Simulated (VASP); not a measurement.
Cost and result of VASP (PAW) for the bulk modulus of LiCl (rock salt). Static lattice, third-order Birch-Murnaghan fit over five volumes. The cost counts the five points of the equation of state, each on the mesh and cut-off of its row, so the ratios hold those differences too. With PBE it took about 50 core-seconds. Times come from single runs on busy shared machines, so they are rough: good to a factor of about 2.

| level | k-mesh | cut-off (eV) | bulk modulus (GPa) | cost over PBE |
|---|---|---|---|---|
| LDA | 9×9×9 | 520 | 40.8 | within a factor of 2 |
| PBE-D3 (zero damping) | 9×9×9 | 520 | 34.4 | within a factor of 2 |
| PBE | 9×9×9 | 520 | 31.8 | reference |
| optB86b-vdW | 9×9×9 | 520 | … | about 2 times |
| vdW-DF-cx | 9×9×9 | 520 | 34.7 | about 2 times |
| MS2 | 9×9×9 | 520 | 35.6 | about 5 times |
| TPSS | 9×9×9 | 520 | … | … |

Question: Fill in the missing entries.

Answer: 
- optB86b-vdW, bulk modulus (GPa): 34.6
- TPSS, bulk modulus (GPa): 34.1
- TPSS, cost over PBE: about 9 times

Left out are levels that failed, ran on another kind of processor or have no fit band path; at most nine are shown.

The compound is LiCl in the rock salt structure.
